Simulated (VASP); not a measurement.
Here is the system:

```
CELL_PARAMETERS angstrom
      0.00000     3.36179     3.36179
      3.36179     0.00000     3.36179
      3.36179     3.36179     0.00000
ATOMIC_POSITIONS crystal
  Sr 0.00000 0.00000 0.00000
  Te 0.50000 0.50000 0.50000
```

These are PBE GGA, VASP's PBE PAW potentials (set 64) (plane waves; VASP) values and carry that method's errors. Numerical set-up: 480 eV cut-off, 6×6×6 Γ-centred mesh, Gaussian smearing of 0.050 eV, potentials Sr_sv Te.

Stress in GPa, positive for a compressed cell; the cube axes lie along x, y and z, and the ions stay on their sites.

```csv
strain,σxx,σyy,σzz
none,0.01,0.01,0.01
εyy = +0.5 %,-0.04,-0.35,-0.04
"εxx = -0.5 %, εzz = -0.5 %",0.46,0.12,0.46
```

**Question.** Fit C11 and C12 to these rows, and predict the stress for εxx = +2.0 %, εzz = +2.0 %.

**Answer.** Least squares on Δσ_i = −C11 ε_i − C12 (ε_j + ε_k) over all components shown gives C11 = 76 GPa and C12 = 11 GPa, and so σxx, σyy, σzz = -1.75, -0.45, -1.75 GPa. The run gave -1.50, -0.42, -1.50 GPa; the difference holds the non-linear terms and numerical noise.

Left out are shears, moved atoms, failed runs and, from the fit, strains over 2.5 %.

The compound is SrTe in the rock salt structure.
